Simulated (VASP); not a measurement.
# TaRu2 (P6/mmm) in VASP: single point with PBE

Aim: the single point of TaRu2 with PBE.

Program: VASP 6.6.1. These are calculated values, not measurements. Logs are shortened: lines on timing, memory, paths and dates and some standing lists are left out, and cuts for length are marked.

## 1. Starting point

It takes space group P6/mmm (No. 191, hexagonal). Conventional cell: a = 4.368 Å, b = 4.368 Å, c = 2.807 Å, α = 90.00°, β = 90.00°, γ = 120.00°. Ta (site symmetry 6/mmm) has 2 Ta at 2.81 Å and 12 Ru at 2.89 Å as nearest neighbours. Ru (site symmetry -6m2) is surrounded by 5 Ru at 2.52 to 2.81 Å and 6 Ta at 2.89 Å.

The cell was built by a generator and needn't be a form met in nature.

## 2. Single point, PBE

The input, INCAR:

```
PREC = Accurate
ENCUT = 520
EDIFF = 1E-6
ISMEAR = 0
SIGMA = 0.1
LREAL = False
LASPH = True
NELM = 60
ALGO = Fast
ISIF = 2
LWAVE = False
LCHARG = False
GGA = PE
NBANDS = 26
```

The input, KPOINTS:

```
regular mesh
0
Gamma
  12 12 16
```

The input, POSCAR:

```
TaRu2
1.0
    4.3681328104      0.0000000000      0.0000000000
   -2.1840664052      3.7829139809      0.0000000000
    0.0000000000      0.0000000000      2.8071085654
Ta Ru
1 2
Direct
    0.0000000000      0.0000000000      0.0000000000
    0.3333333333      0.6666666667      0.5000000000
    0.6666666667      0.3333333333      0.5000000000
```

Potentials or basis: VASP PAW PBE potentials, release 64 (Ta_pv, Ru_pv).

On the command line:

```console
$ cat potpaw_PBE.64/Ta_pv/POTCAR potpaw_PBE.64/Ru_pv/POTCAR > POTCAR
$ mpirun -np 1 vasp_std > vasp.out
```

OUTCAR:

```text
PREC = Accurate
   ENCUT = 520
   EDIFF = 1E-6
   ISMEAR = 0
   LREAL = False
   LASPH = True
   NELM = 60
   ISIF = 2
   GGA = PE

 ion  position               nearest neighbor table
   1  0.000  0.000  0.000-   2 2.89   3 2.89   2 2.89   3 2.89   2 2.89   2 2.89   3 2.89   3 2.89
                             3 2.89   3 2.89   2 2.89   2 2.89
   2  0.333  0.667  0.500-   3 2.52   3 2.52   3 2.52   1 2.89   1 2.89   1 2.89   1 2.89   1 2.89
                             1 2.89
   3  0.667  0.333  0.500-   2 2.52   2 2.52   2 2.52   1 2.89   1 2.89   1 2.89   1 2.89   1 2.89
                             1 2.89

  LATTYP: Found a hexagonal cell.
 ALAT       =     4.3681328104
 C/A-ratio  =     0.6426335204

  Lattice vectors:

 A1 = (   4.3681328104,   0.0000000000,   0.0000000000)
 A2 = (  -2.1840664052,   3.7829139809,   0.0000000000)
 A3 = (   0.0000000000,   0.0000000000,   2.8071085654)

Analysis of symmetry for initial positions (statically):
=====================================================================
 Subroutine PRICEL returns:
 Original cell was already a primitive cell.

 Routine SETGRP: Setting up the symmetry group for a
 hexagonal supercell.

 Subroutine GETGRP returns: Found 24 space group operations
 (whereof 24 operations were pure point group operations)
 out of a pool of 24 trial point group operations.

The static configuration has the point symmetry D_6h.

Analysis of symmetry for dynamics (positions and initial velocities):
=====================================================================
 Subroutine PRICEL returns:
 Original cell was already a primitive cell.

 Routine SETGRP: Setting up the symmetry group for a
 hexagonal supercell.

 Subroutine GETGRP returns: Found 24 space group operations
 (whereof 24 operations were pure point group operations)
 out of a pool of 24 trial point group operations.

The dynamic configuration has the point symmetry D_6h.

 Subroutine INISYM returns: Found 24 space group operations
 (whereof 24 operations are pure point group operations),
 and found     1 'primitive' translations

----------------------------------------------------------------------------------------

                                     Primitive cell

  volume of cell :      46.3854

  direct lattice vectors                    reciprocal lattice vectors
     4.368132810  0.000000000  0.000000000     0.228930768  0.132173241  0.000000000
    -2.184066405  3.782913981  0.000000000     0.000000000  0.264346481  0.000000000
     0.000000000  0.000000000  2.807108565     0.000000000  0.000000000  0.356238448

  length of vectors
     4.368132810  4.368132810  2.807108565     0.264346481  0.264346481  0.356238448

  position of ions in fractional coordinates (direct lattice)
     0.000000000  0.000000000  0.000000000
     0.333333333  0.666666667  0.500000000
     0.666666667  0.333333333  0.500000000

  ion indices of the primitive-cell ions
   primitive index   ion index
                 1           1
                 2           2
                 3           3

----------------------------------------------------------------------------------------

 KPOINTS: regular mesh

Automatic generation of k-mesh.
 Grid dimensions read from file:
 generate k-points for:   12   12   16

 Generating k-lattice:

  Cartesian coordinates                     Fractional coordinates (reciprocal lattice)
     0.019077564  0.011014437  0.000000000     0.083333333  0.000000000  0.000000000
     0.000000000  0.022028873  0.000000000     0.000000000  0.083333333  0.000000000
     0.000000000  0.000000000  0.022264903     0.000000000  0.000000000  0.062500000

  Length of vectors
     0.022028873  0.022028873  0.022264903

  Shift w.r.t. Gamma in fractional coordinates (k-lattice)
     0.000000000  0.000000000  0.000000000

 Subroutine IBZKPT returns following result:
 ===========================================

 Found    171 irreducible k-points:

 Following reciprocal coordinates:
            Coordinates               Weight
  0.000000  0.000000  0.000000      1.000000
  0.083333  0.000000  0.000000      6.000000
  0.166667  0.000000  0.000000      6.000000
  0.250000  0.000000  0.000000      6.000000
  0.333333  0.000000  0.000000      6.000000
  0.416667  0.000000  0.000000      6.000000
[... 16 lines left out ...]
  0.250000  0.000000  0.062500     12.000000
  0.333333  0.000000  0.062500     12.000000
 [... further k-points ...]
   k-points           NKPTS =    171   k-points in BZ     NKDIM =    171   number of bands    NBANDS=     26
   number of dos      NEDOS =    301   number of ions     NIONS =      3
   total plane-waves  NPLWV =  24576
   dimension x,y,z NGX =    32 NGY =   32 NGZ =   24
   dimension x,y,z NGXF=    64 NGYF=   64 NGZF=   48
   ions per type =               1   2
   NGX,Y,Z   is equivalent  to a cutoff of  12.18, 12.18, 14.21 a.u.
   NGXF,Y,Z  is equivalent  to a cutoff of  24.36, 24.36, 28.43 a.u.
 SYSTEM =  unknown system
   PREC   = accura    normal or accurate (medium, high low for compatibility)
   ISTART =      0    job   : 0-new  1-cont  2-samecut
   ICHARG =      2    charge: 1-file 2-atom 10-const
   ISPIN  =      1    spin polarized calculation?
   LNONCOLLINEAR =      F non collinear calculations
   LSORBIT =      F    spin-orbit coupling
   LASPH  =      T    aspherical Exc in radial PAW
   ENCUT  =  520.0 eV  38.22 Ry    6.18 a.u.   8.12  8.12  5.22*2*pi/ulx,y,z
   NELM   =     60;   NELMIN=  2; NELMDL= -5     # of ELM steps
   EDIFF  = 0.1E-05   stopping-criterion for ELM
   LREAL  =      F    real-space projection
   EDIFFG = 0.1E-04   stopping-criterion for IOM
   NSW    =      0    number of steps for IOM
   IBRION =     -1    ionic relax: 0-MD 1-quasi-New 2-CG
   NFREE  =      0    steps in history (QN), initial steepest desc. (CG)
   ISIF   =      2    stress and relaxation
   ISYM   =      2    0-nonsym 1-usesym 2-fastsym
   POTIM  = 0.5000    time-step for ionic-motion
   TEBEG  =    0.0;   TEEND  =   0.0 temperature during run
   PSTRESS=    0.0 pullay stress
   NELECT =      39.0000    total number of electrons
   NUPDOWN=      -1.0000    fix difference up-down
   EMIN   =  10.00;   EMAX   =-10.00  energy-range for DOS
   EFERMI =   0.00;   METHOD = LEGACY
   ISMEAR =     0;   SIGMA  =   0.10  broadening in eV -4-tet -1-fermi 0-gaus
   EFERMI_NEDOS =   21; number of points for ismear=-14 and -15
   IALGO  =     68    algorithm
   IMIX   =      4    mixing-type and parameters
     AMIX     =   0.40;   BMIX     =  1.00
     AMIX_MAG =   1.60;   BMIX_MAG =  1.00
  volume/ion in A,a.u.               =      15.46       104.34
  Fermi-wavevector in a.u.,A,eV,Ry     =   1.545145  2.919900 32.483537  2.387473
  Thomas-Fermi vector in A             =   2.650565
   LORBIT       =      0    0 simple, 1 ext, 2 COOP (PROOUT), +10 PAW based schemes
   GGA     = PE    functional components
   LHFCALC =     F    Hartree Fock is set to
   AEXX    =    0.0000 exact exchange contribution
   IVDW    =     0    specifies the selected vdW correction
   LEPSILON=     F    determine dielectric tensor
   LRPA    =     F    only Hartree local field effects (RPA)
 non-spin polarized calculation
 RMM-DIIS sequential band-by-band and
 Gauss-broadening in eV      SIGMA  =   0.10
  energy-cutoff  :      520.00
  volume of cell :       46.39
 maximum number of plane-waves:      1268
   NGX = 17   NGY = 17   NGZ = 11

 number of electron      39.0000002 magnetization

 Free energy of the ion-electron system (eV)
  ---------------------------------------------------
  ext. energy  EPLUGINS =         0.00000000
  ---------------------------------------------------
  free energy    TOTEN  =       -30.30240045 eV

  energy without entropy =      -30.28829994  energy(sigma->0) =      -30.29535020

 E-fermi :   9.6930     XC(G=0): -13.3486

 val. band max:        9.6842510313   @ k =   0.3333   0.2500   0.0625
 cond. band min:       9.6947934428   @ k =   0.2500   0.1667   0.0000
 fundamental gap:      0.0105424115
 Fermi energy:         9.6930011666

 k-point     1 :       0.0000    0.0000    0.0000
  band No.  band energies     occupation
      1     -33.3832      2.00000
      2     -33.3832      2.00000
      3     -32.7627      2.00000
      4     -32.7384      2.00000
      5     -32.7384      2.00000
      6     -32.6128      2.00000
[... 18 lines left out ...]
     25      14.1377      0.00000
     26      19.0517      0.00000

 k-point     2 :       0.0833    0.0000    0.0000
  band No.  band energies     occupation
      1     -33.3879      2.00000
      2     -33.3759      2.00000
      3     -32.7604      2.00000
      4     -32.7456      2.00000
      5     -32.7335      2.00000
      6     -32.6151      2.00000
[... 18 lines left out ...]
     25      14.1360      0.00000
     26      18.1336      0.00000

 k-point     3 :       0.1667    0.0000    0.0000
  band No.  band energies     occupation
      1     -33.4004      2.00000
      2     -33.3542      2.00000
      3     -32.7668      2.00000
      4     -32.7537      2.00000
      5     -32.7204      2.00000
      6     -32.6216      2.00000
[... 18 lines left out ...]
     25      14.1309      0.00000
     26      16.6868      0.00000

 k-point     4 :       0.2500    0.0000    0.0000
  band No.  band energies     occupation
      1     -33.4167      2.00000
      2     -33.3203      2.00000
      3     -32.8004      2.00000
      4     -32.7433      2.00000
      5     -32.7033      2.00000
      6     -32.6318      2.00000
[... 18 lines left out ...]
     25      14.1232      0.00000
     26      15.2761      0.00000

 k-point     5 :       0.3333    0.0000    0.0000
  band No.  band energies     occupation
      1     -33.4323      2.00000
      2     -33.2792      2.00000
      3     -32.8415      2.00000
      4     -32.7305      2.00000
      5     -32.6870      2.00000
      6     -32.6444      2.00000
[... 18 lines left out ...]
     25      14.0315      0.00000
     26      14.1153      0.00000

 k-point     6 :       0.4167    0.0000    0.0000
  band No.  band energies     occupation
      1     -33.4432      2.00000
      2     -33.2418      2.00000
      3     -32.8791      2.00000
      4     -32.7181      2.00000
      5     -32.6754      2.00000
      6     -32.6567      2.00000
[... 427 lines left out ...]
 k-point    21 :       0.0833    0.0000    0.0625
  band No.  band energies     occupation
      1     -33.3862      2.00000
      2     -33.3742      2.00000
      3     -32.7747      2.00000
      4     -32.7442      2.00000
      5     -32.7320      2.00000
      6     -32.6281      2.00000
[... 18 lines left out ...]
     25      14.0448      0.00000
     26      18.2493      0.00000

 k-point    22 :       0.1667    0.0000    0.0625
  band No.  band energies     occupation
      1     -33.3987      2.00000
      2     -33.3525      2.00000
      3     -32.7681      2.00000
      4     -32.7655      2.00000
      5     -32.7191      2.00000
      6     -32.6347      2.00000
[... 18 lines left out ...]
     25      14.0285      0.00000
     26      16.7943      0.00000

 k-point    23 :       0.2500    0.0000    0.0625
  band No.  band energies     occupation
      1     -33.4149      2.00000
      2     -33.3187      2.00000
      3     -32.7993      2.00000
      4     -32.7576      2.00000
      5     -32.7021      2.00000
      6     -32.6450      2.00000
[... 18 lines left out ...]
     25      13.9885      0.00000
     26      15.3864      0.00000

 k-point    24 :       0.3333    0.0000    0.0625
  band No.  band energies     occupation
      1     -33.4304      2.00000
      2     -33.2777      2.00000
      3     -32.8403      2.00000
      4     -32.7448      2.00000
      5     -32.6858      2.00000
      6     -32.6577      2.00000
[... 18 lines left out ...]
     25      13.8758      0.00000
     26      14.1641      0.00000

 [... further k-points ...]
[... 5 lines left out ...]
  --------------------------------------------------------------------------------------
  -------------------------------------------------------------------------------------
  Total        0.0207493      0.0207493      0.0087185      0.0000000      0.0000000      0.0000000
  in kB        0.7166919      0.7166919      0.3011412      0.0000000      0.0000000      0.0000000
  external PRESSURE =       0.5781750 kB  Pullay stress =       0.0000000 kB

 VOLUME and BASIS-vectors are now :
 -----------------------------------------------------------------------------
  energy-cutoff  :      520.00
  volume of cell :       46.39
      direct lattice vectors                 reciprocal lattice vectors
     4.368132810  0.000000000  0.000000000     0.228930768  0.132173241  0.000000000
    -2.184066405  3.782913981  0.000000000     0.000000000  0.264346481  0.000000000
     0.000000000  0.000000000  2.807108565     0.000000000  0.000000000  0.356238448

 POSITION                                       TOTAL-FORCE (eV/Angst)
 -----------------------------------------------------------------------------------
      0.00000      0.00000      0.00000        -0.000000      0.000000      0.000000
     -0.00000      2.52194      1.40355        -0.000000      0.000000      0.000000
      2.18407      1.26097      1.40355         0.000000     -0.000000      0.000000
 -----------------------------------------------------------------------------------
    total drift:                               -0.000000      0.000000      0.000000

  FREE ENERGIE OF THE ION-ELECTRON SYSTEM (eV)
  ---------------------------------------------------
  free  energy   TOTEN  =       -30.3024004530 eV

  energy  without entropy=      -30.2882999426  energy(sigma->0) =      -30.29535020
```

It took 2.4 min on 1 thread of Intel Xeon Platinum 8375C at 2.90GHz (Ice Lake), shared host; peak memory 0.3 GiB.

What came out:

- Free energy: -30.3024 eV
- Pressure: 0.1 GPa
- Band gap on the k mesh: none (metal or under the smearing width)

Levels at points of the mesh, in eV from the Fermi level:
```tsv
k point	band 17	band 18	band 19	band 20	band 21	band 22	band 23	band 24
(0.00, 0.00, 0.00)	-1.28	-1.28	-0.88	-0.46	-0.46	-0.15	-0.15	4.44
(0.50, 0.00, 0.00)	-1.72	-1.04	-0.66	-0.20	0.81	1.34	1.54	2.91
(0.00, 0.00, 0.50)	-1.85	-1.38	-1.38	2.16	3.36	3.36	3.66	4.09
(0.50, 0.00, 0.50)	-0.66	-0.40	0.25	0.26	0.31	2.25	2.91	3.52
```
